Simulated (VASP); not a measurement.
These are PBEsol GGA, VASP's PBE PAW potentials (set 64) (plane waves; VASP) values and carry that method's errors.

Gaps are without spin-orbit coupling.

Task: Order these relaxed crystals by band gap, smallest first: SiO2, P4_2/mnm (136); Nb2O5, C2/m (12); ZnSe, F-43m (216); BN, F-43m (216).

Result: ZnSe, F-43m (216) (1.24 eV), Nb2O5, C2/m (12) (2.12 eV), BN, F-43m (216) (4.28 eV), SiO2, P4_2/mnm (136) (5.32 eV)
